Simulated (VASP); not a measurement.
K2S (antifluorite): the cohesive energy from VASP (plane waves, PAW) at several levels of theory. Atoms are spin-polarised in a large box without symmetry, with the spin fixed by Hund's rule, and may not be in the lowest state of each functional; no zero-point energy is added.

```tsv
level	cohesive energy (eV/atom)	error against measurement
LDA	3.13	+8.0 %
PBE	2.66	-8.4 %
PBEsol	2.81	-3.1 %
```

Measured: 2.90 eV/atom at 0 K (as given by CRC Handbook of Chemistry and Physics, Standard Thermodynamic Properties of Chemical Substances; atomisation enthalpy at 298 K (2.888) less the gas atoms' H298-H0 (0.066), plus the solid's thermal (0.053) and zero-point (0.028) energy from a Debye model with theta = 284 K fitted to S(298) = 105 J/(mol K); atoms in their measured spin-orbit ground levels; the uncertainty is an estimate of this correction alone).

The cell of the LDA run:

```
K2S
1.0
    0.00000     3.60112     3.60112
    3.60112     0.00000     3.60112
    3.60112     3.60112     0.00000
K S
2 1
Cartesian
  1.80056   1.80056   1.80056
  5.40168   5.40168   5.40168
  0.00000   0.00000   0.00000
```

Only levels that ran to the end are used. Left out are those held back, those with too coarse a band path, GW runs whose mesh misses a band edge, hybrids' fits of cells that aren't cubic and levels without matching references; a question may draw on a part of the rest.
